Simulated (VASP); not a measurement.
# Tl3SeF (Pm-3m) in VASP: notebook

The runs below take Tl3SeF through single point, with LDA.

All numbers are computed with VASP 6.6.1; they aren't measurements. Logs are shortened: lines on timing, memory, paths and dates and some standing lists are left out, and cuts for length are marked.

## 1. The cell of the first run

It takes space group Pm-3m (No. 221, cubic). Conventional cell: a = 5.564 Å, b = 5.564 Å, c = 5.564 Å, α = 90.00°, β = 90.00°, γ = 90.00°. Se (site symmetry m-3m) has 12 Tl at 3.93 Å and 8 F at 4.82 Å within 5.2 Å. F (site symmetry m-3m) has 6 Tl at 2.78 Å within 3.7 Å. Within 3.7 Å of Tl (site symmetry 4/mmm) lie 2 F at 2.78 Å.

## 2. Single point, LDA

The input, INCAR:

```
SYSTEM = Tl3SeF
PREC = Accurate
ENCUT = 600
EDIFF = 1E-6
ISMEAR = 0
SIGMA = 0.05
LREAL = .FALSE.
LASPH = .TRUE.
NELM = 120
ALGO = Normal
ISIF = 2
LWAVE = .FALSE.
LCHARG = .FALSE.
GGA = CA
NBANDS = 34
GGA_COMPAT = .FALSE.
```

The input, KPOINTS:

```
Automatic mesh
0
G
  4 4 4
  0 0 0
```

The input, POSCAR:

```
Tl3SeF
1.0
    5.5638060507      0.0000000000      0.0000000000
    0.0000000000      5.5638060507      0.0000000000
    0.0000000000      0.0000000000      5.5638060507
Se F Tl
1 1 3
Direct
    0.0000000000      0.0000000000      0.0000000000
    0.5000000000      0.5000000000      0.5000000000
    0.5000000000      0.5000000000      0.0000000000
    0.5000000000      0.0000000000      0.5000000000
    0.0000000000      0.5000000000      0.5000000000
```

Potentials or basis: VASP PAW LDA potentials, release 64 (Se, F, Tl_d).

The run is started by

```console
> cat potpaw_LDA.64/Se/POTCAR potpaw_LDA.64/F/POTCAR potpaw_LDA.64/Tl_d/POTCAR > POTCAR
> mpirun -np 1 vasp_std > vasp.out
```

OUTCAR:

```text
SYSTEM = Tl3SeF
   PREC = Accurate
   ENCUT = 600
   EDIFF = 1E-6
   ISMEAR = 0
   LREAL = .FALSE.
   LASPH = .TRUE.
   NELM = 120
   ISIF = 2
   GGA = CA

 ion  position               nearest neighbor table
   1  0.000  0.000  0.000-
   2  0.500  0.500  0.500-   3 2.78   4 2.78   5 2.78   3 2.78   4 2.78   5 2.78
   3  0.500  0.500  0.000-   2 2.78   2 2.78   5 3.93   4 3.93   4 3.93   5 3.93   4 3.93   4 3.93
                             5 3.93   5 3.93
   4  0.500  0.000  0.500-   2 2.78   2 2.78   5 3.93   3 3.93   3 3.93   3 3.93   5 3.93   3 3.93
                             5 3.93   5 3.93
   5  0.000  0.500  0.500-   2 2.78   2 2.78   4 3.93   3 3.93   4 3.93   3 3.93   3 3.93   4 3.93
                             3 3.93   4 3.93

  LATTYP: Found a simple cubic cell.
 ALAT       =     5.5638060507

  Lattice vectors:

 A1 = (   5.5638060507,   0.0000000000,   0.0000000000)
 A2 = (   0.0000000000,   5.5638060507,   0.0000000000)
 A3 = (   0.0000000000,   0.0000000000,   5.5638060507)

Analysis of symmetry for initial positions (statically):
=====================================================================
 Subroutine PRICEL returns:
 Original cell was already a primitive cell.

 Routine SETGRP: Setting up the symmetry group for a
 simple cubic supercell.

 Subroutine GETGRP returns: Found 48 space group operations
 (whereof 48 operations were pure point group operations)
 out of a pool of 48 trial point group operations.

The static configuration has the point symmetry O_h .

Analysis of symmetry for dynamics (positions and initial velocities):
=====================================================================
 Subroutine PRICEL returns:
 Original cell was already a primitive cell.

 Routine SETGRP: Setting up the symmetry group for a
 simple cubic supercell.

 Subroutine GETGRP returns: Found 48 space group operations
 (whereof 48 operations were pure point group operations)
 out of a pool of 48 trial point group operations.

The dynamic configuration has the point symmetry O_h .

 Subroutine INISYM returns: Found 48 space group operations
 (whereof 48 operations are pure point group operations),
 and found     1 'primitive' translations

----------------------------------------------------------------------------------------

                                     Primitive cell

  volume of cell :     172.2328

  direct lattice vectors                    reciprocal lattice vectors
     5.563806051  0.000000000  0.000000000     0.179733080  0.000000000  0.000000000
     0.000000000  5.563806051  0.000000000     0.000000000  0.179733080  0.000000000
     0.000000000  0.000000000  5.563806051     0.000000000  0.000000000  0.179733080

  length of vectors
     5.563806051  5.563806051  5.563806051     0.179733080  0.179733080  0.179733080

  position of ions in fractional coordinates (direct lattice)
     0.000000000  0.000000000  0.000000000
     0.500000000  0.500000000  0.500000000
     0.500000000  0.500000000  0.000000000
     0.500000000  0.000000000  0.500000000
     0.000000000  0.500000000  0.500000000

  ion indices of the primitive-cell ions
   primitive index   ion index
                 1           1
                 2           2
                 3           3
                 4           4
                 5           5

----------------------------------------------------------------------------------------

 KPOINTS: Automatic mesh

Automatic generation of k-mesh.
 Grid dimensions read from file:
 generate k-points for:    4    4    4

 Generating k-lattice:

  Cartesian coordinates                     Fractional coordinates (reciprocal lattice)
     0.044933270  0.000000000  0.000000000     0.250000000  0.000000000  0.000000000
     0.000000000  0.044933270  0.000000000     0.000000000  0.250000000  0.000000000
     0.000000000  0.000000000  0.044933270     0.000000000  0.000000000  0.250000000

  Length of vectors
     0.044933270  0.044933270  0.044933270

  Shift w.r.t. Gamma in fractional coordinates (k-lattice)
     0.000000000  0.000000000  0.000000000

 Subroutine IBZKPT returns following result:
 ===========================================

 Found     10 irreducible k-points:

 Following reciprocal coordinates:
            Coordinates               Weight
  0.000000  0.000000  0.000000      1.000000
  0.250000  0.000000  0.000000      6.000000
  0.500000  0.000000  0.000000      3.000000
  0.250000  0.250000  0.000000     12.000000
  0.500000  0.250000  0.000000     12.000000
  0.500000  0.500000  0.000000      3.000000
  0.250000  0.250000  0.250000      8.000000
  0.500000  0.250000  0.250000     12.000000
  0.500000  0.500000  0.250000      6.000000
  0.500000  0.500000  0.500000      1.000000
   k-points           NKPTS =     10   k-points in BZ     NKDIM =     10   number of bands    NBANDS=     34
   number of dos      NEDOS =    301   number of ions     NIONS =      5
   total plane-waves  NPLWV = 110592
   dimension x,y,z NGX =    48 NGY =   48 NGZ =   48
   dimension x,y,z NGXF=    96 NGYF=   96 NGZF=   96
   ions per type =               1   1   3
   NGX,Y,Z   is equivalent  to a cutoff of  14.34, 14.34, 14.34 a.u.
   NGXF,Y,Z  is equivalent  to a cutoff of  28.68, 28.68, 28.68 a.u.
 SYSTEM =  Tl3SeF
   PREC   = accura    normal or accurate (medium, high low for compatibility)
   ISTART =      0    job   : 0-new  1-cont  2-samecut
   ICHARG =      2    charge: 1-file 2-atom 10-const
   ISPIN  =      1    spin polarized calculation?
   LNONCOLLINEAR =      F non collinear calculations
   LSORBIT =      F    spin-orbit coupling
   LASPH  =      T    aspherical Exc in radial PAW
   ENCUT  =  600.0 eV  44.10 Ry    6.64 a.u.  11.11 11.11 11.11*2*pi/ulx,y,z
   NELM   =    120;   NELMIN=  2; NELMDL= -5     # of ELM steps
   EDIFF  = 0.1E-05   stopping-criterion for ELM
   LREAL  =      F    real-space projection
   EDIFFG = 0.1E-04   stopping-criterion for IOM
   NSW    =      0    number of steps for IOM
   IBRION =     -1    ionic relax: 0-MD 1-quasi-New 2-CG
   NFREE  =      0    steps in history (QN), initial steepest desc. (CG)
   ISIF   =      2    stress and relaxation
   ISYM   =      2    0-nonsym 1-usesym 2-fastsym
   POTIM  = 0.5000    time-step for ionic-motion
   TEBEG  =    0.0;   TEEND  =   0.0 temperature during run
   PSTRESS=    0.0 pullay stress
   NELECT =      52.0000    total number of electrons
   NUPDOWN=      -1.0000    fix difference up-down
   EMIN   =  10.00;   EMAX   =-10.00  energy-range for DOS
   EFERMI =   0.00;   METHOD = LEGACY
   ISMEAR =     0;   SIGMA  =   0.05  broadening in eV -4-tet -1-fermi 0-gaus
   EFERMI_NEDOS =   21; number of points for ismear=-14 and -15
   IALGO  =     38    algorithm
   IMIX   =      4    mixing-type and parameters
     AMIX     =   0.40;   BMIX     =  1.00
     AMIX_MAG =   1.60;   BMIX_MAG =  1.00
  volume/ion in A,a.u.               =      34.45       232.46
  Fermi-wavevector in a.u.,A,eV,Ry     =   1.098257  2.075405 16.410917  1.206168
  Thomas-Fermi vector in A             =   2.234631
   LORBIT       =      0    0 simple, 1 ext, 2 COOP (PROOUT), +10 PAW based schemes
   GGA     = CA    functional components
   LHFCALC =     F    Hartree Fock is set to
   AEXX    =    0.0000 exact exchange contribution
   IVDW    =     0    specifies the selected vdW correction
   LEPSILON=     F    determine dielectric tensor
   LRPA    =     F    only Hartree local field effects (RPA)
 non-spin polarized calculation
 Gauss-broadening in eV      SIGMA  =   0.05
  energy-cutoff  :      600.00
  volume of cell :      172.23
 maximum number of plane-waves:      5832
 NGX is ok and might be reduce to    48
   NGX = 23   NGY = 23   NGZ = 23

 number of electron      52.0000001 magnetization

 Free energy of the ion-electron system (eV)
  ---------------------------------------------------
  ext. energy  EPLUGINS =         0.00000000
  ---------------------------------------------------
  free energy    TOTEN  =       -17.58069442 eV

  energy without entropy =      -17.58069322  energy(sigma->0) =      -17.58069382

 E-fermi :   1.9914     XC(G=0):  -8.6640

 val. band max:        1.8526565415   @ k =   0.5000   0.0000   0.0000
 cond. band min:       2.1301225276   @ k =   0.5000   0.5000   0.0000
 fundamental gap:      0.2774659861
 Fermi energy:         1.9913896141

 k-point     1 :       0.0000    0.0000    0.0000
  band No.  band energies     occupation
      1     -20.2456      2.00000
      2      -9.2468      2.00000
      3      -9.2468      2.00000
      4      -9.2468      2.00000
      5      -9.1874      2.00000
      6      -9.1790      2.00000
[... 26 lines left out ...]
     33       8.1909      0.00000
     34       8.1909      0.00000

 k-point     2 :       0.2500    0.0000    0.0000
  band No.  band energies     occupation
      1     -20.2415      2.00000
      2      -9.2422      2.00000
      3      -9.2137      2.00000
      4      -9.2137      2.00000
      5      -9.1759      2.00000
      6      -9.1635      2.00000
[... 26 lines left out ...]
     33       7.1576      0.00000
     34       8.2177      0.00000

 k-point     3 :       0.5000    0.0000    0.0000
  band No.  band energies     occupation
      1     -20.2374      2.00000
      2      -9.2372      2.00000
      3      -9.1727      2.00000
      4      -9.1599      2.00000
      5      -9.1402      2.00000
      6      -9.1402      2.00000
[... 26 lines left out ...]
     33       5.5883      0.00000
     34       7.7664      0.00000
[... 186 lines left out ...]
 k-point     9 :       0.5000    0.5000    0.2500
  band No.  band energies     occupation
      1     -20.2250      2.00000
      2      -9.2752      2.00000
      3      -9.2170      2.00000
      4      -9.2170      2.00000
      5      -9.1959      2.00000
      6      -9.1727      2.00000
[... 26 lines left out ...]
     33       6.8923      0.00000
     34       7.6928      0.00000

 k-point    10 :       0.5000    0.5000    0.5000
  band No.  band energies     occupation
      1     -20.2209      2.00000
      2      -9.3238      2.00000
      3      -9.2333      2.00000
      4      -9.2333      2.00000
      5      -9.2333      2.00000
      6      -9.1834      2.00000
[... 26 lines left out ...]
     33       8.1360      0.00000
     34       8.1360      0.00000

------------------------ aborting loop because EDIFF is reached ----------------------------------------

  FORCE on cell =-STRESS in cart. coord.  units (eV):
  Direction    XX          YY          ZZ          XY          YZ          ZX
  --------------------------------------------------------------------------------------
  -------------------------------------------------------------------------------------
  Total       -6.3019612     -6.3019612     -6.3019612      0.0000000     -0.0000000     -0.0000000
  in kB      -58.6233134    -58.6233134    -58.6233134      0.0000000     -0.0000000     -0.0000000
  external PRESSURE =     -58.6233134 kB  Pullay stress =       0.0000000 kB

 VOLUME and BASIS-vectors are now :
 -----------------------------------------------------------------------------
  energy-cutoff  :      600.00
  volume of cell :      172.23
      direct lattice vectors                 reciprocal lattice vectors
     5.563806051  0.000000000  0.000000000     0.179733080  0.000000000  0.000000000
     0.000000000  5.563806051  0.000000000     0.000000000  0.179733080  0.000000000
     0.000000000  0.000000000  5.563806051     0.000000000  0.000000000  0.179733080

 POSITION                                       TOTAL-FORCE (eV/Angst)
 -----------------------------------------------------------------------------------
      0.00000      0.00000      0.00000         0.000000      0.000000      0.000000
      2.78190      2.78190      2.78190         0.000000      0.000000      0.000000
      2.78190      2.78190      0.00000         0.000000      0.000000      0.000000
      2.78190      0.00000      2.78190         0.000000      0.000000      0.000000
      0.00000      2.78190      2.78190         0.000000      0.000000      0.000000
 -----------------------------------------------------------------------------------
    total drift:                                0.000000     -0.000000     -0.000000

  FREE ENERGIE OF THE ION-ELECTRON SYSTEM (eV)
  ---------------------------------------------------
  free  energy   TOTEN  =       -17.5806944232 eV

  energy  without entropy=      -17.5806932241  energy(sigma->0) =      -17.58069382
```

Run time: 61 s. Hardware: 1 thread of Intel Xeon (Emerald Rapids), shared host; peak memory 0.29 GiB.

What came out:

```yaml
Free_energy: -17.5807 eV
Pressure: -5.9 GPa
Band_gap_on_the_k_mesh: 0.28 eV (least direct gap 0.64 eV)
```

Levels at points of the mesh, in eV from the valence-band top:
| k point | band 22 | band 23 | band 24 | band 25 | band 26 | band 27 | band 28 | band 29 | band 30 | band 31 |
| --- | --- | --- | --- | --- | --- | --- | --- | --- | --- | --- |
| (0.00, 0.00, 0.00) | -4.18 | -4.18 | -0.94 | -0.94 | -0.94 | 2.54 | 2.54 | 2.54 | 3.79 | 3.79 |
| (0.50, 0.00, 0.00) | -4.10 | -2.86 | -0.65 | -0.65 | 0.00 | 1.98 | 1.98 | 2.40 | 2.53 | 3.38 |
| (0.50, 0.50, 0.00) | -2.95 | -2.95 | -0.45 | -0.45 | -0.36 | 0.28 | 2.20 | 2.43 | 2.43 | 3.77 |
| (0.50, 0.50, 0.50) | -2.80 | -2.80 | -1.70 | -1.70 | -1.70 | 0.48 | 2.55 | 2.55 | 2.55 | 5.89 |

Caveat: the cell stands under tension; spin-orbit coupling is left out, which moves the levels of the heavy elements. A k mesh can miss the band edges.

(Continued in part 2 of 2.)

The gap in the log of VASP goes by the Fermi energy; the results here count the filled bands.